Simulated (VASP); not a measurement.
```xyz
2
Lattice="1.6237 -2.8535 0.0000 1.6237 2.8535 0.0000 0.0000 0.0000 5.1744" Properties=species:S:1:pos:R:3 pbc="T T T"
Sc     1.6237     0.9512     1.2936
Sc     1.6605    -0.9512     3.8808
```

The base run (VASP): PBE GGA, plane waves, VASP's PBE PAW potentials (set 64). Run with 400 eV cut-off, 12×12×7 Γ-centred mesh, first-order Methfessel-Paxton smearing of 0.10 eV, potentials Sc_sv.

The k-point mesh is varied, in both its spacing (KSPACING) and its centring (KGAMMA), so differences between rows don't come from spacing alone; ΔE counts from the most expensive setting. The base run took about 60 core-seconds. Times come from single runs on busy shared machines, so they are rough: good to a factor of about 2.

Pressures at a finite cut-off, here 400 eV, hold a Pulay part, which wasn't tested here.

```tsv
setting	cost over the base run	electronic steps	ΔE (meV/atom)	pressure (GPa)
KGAMMA = .FALSE., KSPACING = 0.8, KPOINTS file removed	about 1/10	13	27.2	0.95
KGAMMA = .TRUE., KSPACING = 0.4, KPOINTS file removed	about 1/3	13	-9.0	1.45
KGAMMA = .TRUE., KSPACING = 0.25, KPOINTS file removed	about 1/3	13	0.9	1.58
KGAMMA = .FALSE., KSPACING = 0.2, KPOINTS file removed	within a factor of 2	13	0.6	1.54
base run	reference	13	-0.6	1.53
KGAMMA = .FALSE., KSPACING = 0.16, KPOINTS file removed	within a factor of 2	13	0.0	1.52
```

Left out are runs that failed, have no time on record or changed the cell.

The compound is Sc in the hcp structure. The structure was not relaxed at this level: the lattice is hexagonal, but one atom is shifted off its ideal site.
